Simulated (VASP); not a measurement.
Level of theory: PBE GGA, VASP's PBE PAW potentials (set 64) (plane waves; VASP).

VASP input:

**INCAR**
```
! general
SYSTEM   = CdSe
PREC     = Accurate
ENCUT    = 300
LREAL    = F
LASPH    = T

! electronic loop
EDIFF    = 1E-8
NELM     = 100
ALGO     = Normal
LMAXMIX  = 4

! smearing
ISMEAR   = -1
SIGMA    = 0.01

! functional
GGA      = PE

! ions
IBRION   = 8
NSW      = 1
ISIF     = 2

! output
LWAVE    = F
LCHARG   = F

! other
LEPSILON = T
```

File KPOINTS:
```
Automatic mesh
0
gamma
5 5 3
```

POSCAR:
```
CdSe
1
    4.3282710000     0.0000000000     0.0000000000
   -2.1641360000     3.7483920000     0.0000000000
    0.0000000000     0.0000000000     7.0607720000
Cd Se
2 2
Direct
  0.6666670000   0.3333330000   0.4999500000
  0.3333330000   0.6666670000   0.9999500000
  0.6666670000   0.3333330000   0.8759100000
  0.3333330000   0.6666670000   0.3759100000
```

POTCAR, in this order: Cd Se (PBE.64 set). Program: vasp_std.

Output

### OUTCAR
```
 ion  position               nearest neighbor table
   1  0.667  0.333  0.500-   4 2.65   4 2.65   4 2.65   3 2.65
   2  0.333  0.667  1.000-   3 2.65   3 2.65   3 2.65   4 2.65
   3  0.667  0.333  0.876-   2 2.65   2 2.65   2 2.65   1 2.65
   4  0.333  0.667  0.376-   1 2.65   1 2.65   1 2.65   2 2.65
  LATTYP: Found a hexagonal cell.
 ALAT       =     4.3282710000
 C/A-ratio  =     1.6313146751
 Subroutine PRICEL returns:
 Original cell was already a primitive cell.
 Subroutine GETGRP returns: Found 12 space group operations
The static configuration has the point symmetry C_3v.
 The point group associated with its full space group is C_6v.
The dynamic configuration has the point symmetry C_3v.
 Subroutine INISYM returns: Found 12 space group operations
 Subroutine IBZKPT returns following result:
 Found     10 irreducible k-points:

 Following reciprocal coordinates:
            Coordinates               Weight
  0.000000  0.000000  0.000000      1.000000
  0.200000  0.000000  0.000000      6.000000
  0.400000 -0.000000  0.000000      6.000000
  0.200000  0.200000  0.000000      6.000000
  0.400000  0.200000  0.000000      6.000000
  0.000000  0.000000  0.333333      2.000000
  0.200000  0.000000  0.333333     12.000000
  0.400000 -0.000000  0.333333     12.000000
  0.200000  0.200000  0.333333     12.000000
  0.400000  0.200000  0.333333     12.000000
 Subroutine IBZKPT_HF returns following result:
   k-points           NKPTS =     10   k-points in BZ     NKDIM =     10   number of bands    NBANDS=     22
   number of dos      NEDOS =    301   number of ions     NIONS =      4
   total plane-waves  NPLWV =  23040
   dimension x,y,z NGX =    24 NGY =   24 NGZ =   40
   dimension x,y,z NGXF=    48 NGYF=   48 NGZF=   80
   ions per type =               2   2
   PREC   = accura    normal or accurate (medium, high low for compatibility)
   ISTART =      0    job   : 0-new  1-cont  2-samecut
   ICHARG =      2    charge: 1-file 2-atom 10-const
...
```

File OUTCAR:
```


 HEAD OF MICROSCOPIC STATIC DIELECTRIC TENSOR (INDEPENDENT PARTICLE, excluding Hartree and local field effects)
 ------------------------------------------------------
          20.053922    -0.000003     0.000000
          -0.000003    20.053915     0.000000
           0.000000     0.000000    18.376469
 ------------------------------------------------------

 MACROSCOPIC STATIC DIELECTRIC TENSOR (including local field effects in DFT)
 ------------------------------------------------------
          19.836398    -0.000003    -0.000000
          -0.000003    19.836391     0.000000
           0.000000     0.000000    18.178682
 ------------------------------------------------------

 PIEZOELECTRIC TENSOR (including local field effects)  for field in x, y, z        (e  Angst)
          XX          YY          ZZ          XY          YZ          ZX
  --------------------------------------------------------------------------------
  x     0.00000     0.00000     0.00000     0.00000    -0.00000     3.60619
  y    -0.00000     0.00000     0.00000    -0.00000     3.60619    -0.00000
  z     3.16360     3.16360    -6.68204    -0.00000     0.00000     0.00000

 PIEZOELECTRIC TENSOR (including local field effects)  for field in x, y, z        (C/m^2)
          XX          YY          ZZ          XY          YZ          ZX
  --------------------------------------------------------------------------------
  x     0.00000     0.00000     0.00000     0.00000    -0.00000     0.50437
  y    -0.00000     0.00000     0.00000    -0.00000     0.50437    -0.00000
  z     0.44247     0.44247    -0.93456    -0.00000     0.00000     0.00000

 BORN EFFECTIVE CHARGES (including local field effects) (in |e|, cummulative output)
 ---------------------------------------------------------------------------------
 ion    1
    1     2.56929    -0.00000     0.00000
    2    -0.00000     2.56929     0.00000
    3     0.00000     0.00000     2.62558
 ion    2
    1     2.56929    -0.00000     0.00000
    2    -0.00000     2.56929    -0.00000
    3    -0.00000     0.00000     2.62558
 ion    3
    1    -2.56929     0.00000    -0.00000
    2     0.00000    -2.56929     0.00000
    3     0.00000    -0.00000    -2.62558
 ion    4
    1    -2.56929     0.00000     0.00000
    2     0.00000    -2.56929    -0.00000
    3    -0.00000     0.00000    -2.62558

   1 f  =    5.571016 THz    35.003728 2PiTHz  185.829101 cm-1    23.039862 meV

   2 f  =    5.193067 THz    32.629000 2PiTHz  173.222056 cm-1    21.476788 meV

   3 f  =    5.193065 THz    32.628993 2PiTHz  173.222018 cm-1    21.476783 meV

   4 f  =    5.088540 THz    31.972239 2PiTHz  169.735422 cm-1    21.044501 meV

   5 f  =    5.088539 THz    31.972232 2PiTHz  169.735385 cm-1    21.044496 meV

   6 f  =    4.965004 THz    31.196041 2PiTHz  165.614713 cm-1    20.533598 meV

   7 f  =    3.652265 THz    22.947861 2PiTHz  121.826462 cm-1    15.104549 meV

   8 f  =    0.824056 THz     5.177699 2PiTHz   27.487563 cm-1     3.408022 meV

   9 f  =    0.824056 THz     5.177698 2PiTHz   27.487557 cm-1     3.408021 meV

  10 f/i=    0.016457 THz     0.103400 2PiTHz    0.548933 cm-1     0.068059 meV

  11 f/i=    0.016457 THz     0.103400 2PiTHz    0.548933 cm-1     0.068059 meV

  12 f/i=    0.023562 THz     0.148046 2PiTHz    0.785954 cm-1     0.097446 meV

 MACROSCOPIC STATIC DIELECTRIC TENSOR IONIC CONTRIBUTION
 ------------------------------------------------------
           4.248929    -0.000001     0.000000
          -0.000001     4.248928     0.000000
           0.000000     0.000000     4.647457
 ------------------------------------------------------

 ELASTIC MODULI CONTR FROM IONIC RELAXATION (kBar)
 Direction    XX          YY          ZZ          XY          YZ          ZX
 --------------------------------------------------------------------------------
 XX        -293.2867    119.6139    166.0723      0.0000      0.0000     -0.0000
 YY         119.6139   -293.2865    166.0723      0.0000     -0.0000      0.0000
 ZZ         166.0723    166.0723   -317.6089     -0.0000      0.0000      0.0000
 XY           0.0000      0.0000     -0.0000   -206.4502      0.0000      0.0000
 YZ           0.0000      0.0000      0.0000      0.0000    -80.2125      0.0000
 ZX          -0.0000      0.0000      0.0000     -0.0000      0.0000    -88.1599
 --------------------------------------------------------------------------------

 PIEZOELECTRIC TENSOR IONIC CONTR  for field in x, y, z        (C/m^2)
          XX          YY          ZZ          XY          YZ          ZX
  --------------------------------------------------------------------------------
  x    -0.00000     0.00000     0.00000    -0.00000     0.00000    -0.57590
  y    -0.00000     0.00000     0.00000    -0.00000    -0.54933     0.00000
  z    -0.59777    -0.59777     1.14321     0.00000    -0.00000    -0.00000
```
(Selected blocks of OUTCAR.)

**OUTCAR**
```
 val. band max:        0.8141459409   @ k =   0.0000   0.0000   0.0000

 cond. band min:       1.4317403945   @ k =   0.0000   0.0000   0.0000


 Fermi energy:         1.0527496851

 k-point     1 :       0.0000    0.0000    0.0000
  band No.  band energies     occupation
      1     -11.6893      2.00000
      2     -11.3263      2.00000
      3      -7.0424      2.00000
      4      -7.0369      2.00000
      5      -7.0369      2.00000
      6      -6.9722      2.00000
      7      -6.9722      2.00000
      8      -6.7212      2.00000
      9      -6.7212      2.00000
     10      -6.6614      2.00000
     11      -6.6614      2.00000
     12      -6.4043      2.00000
     13      -3.4712      2.00000
     14       0.0731      2.00000
     15       0.0732      2.00000
     16       0.7687      2.00000
     17       0.8141      2.00000
     18       0.8141      2.00000
     19       1.4317      0.00000
     20       2.9862      0.00000
     21       6.6627      0.00000
     22       6.6628      0.00000

 k-point     2 :       0.2000    0.0000    0.0000
  band No.  band energies     occupation
      1     -11.5785      2.00000
      2     -11.2779      2.00000
      3      -7.0089      2.00000
      4      -6.9996      2.00000
      5      -6.9483      2.00000
      6      -6.9183      2.00000
      7      -6.9162      2.00000
      8      -6.7402      2.00000
      9      -6.7181      2.00000
     10      -6.6904      2.00000
     11      -6.6539      2.00000
     12      -6.3408      2.00000
     13      -3.2574      2.00000
     14      -1.2361      2.00000
     15      -0.8778      2.00000
     16      -0.3451      2.00000
     17       0.4783      2.00000
     18       0.5540      2.00000
     19       3.0141      0.00000
     20       4.1179      0.00000
     21       5.9756      0.00000
     22       6.8952      0.00000

 k-point     3 :       0.4000   -0.0000    0.0000
  band No.  band energies     occupation
      1     -11.3754      2.00000
...
```

At this cut-off the stress carries a Pulay error, which pulls relaxed volumes low. The electronic dielectric tensor is not converged on this 5×5×3 mesh and comes out far too large for wurtzite CdSe; the Born charges and piezoelectric terms come from the same coarse mesh and are rough too. By hexagonal symmetry the YZ and ZX entries of the ionic elastic and piezoelectric terms should be equal in size; their differences here are numerical error.

The structure comes from a computed database's CdSe entry; how it stands against other phases isn't given here. The cell was not relaxed at this level. The run is one of a series of settings (EDIFF = 1E-8, IBRION = 8, LEPSILON = .TRUE., NSW = 1 against the base run), some of them coarse on purpose.
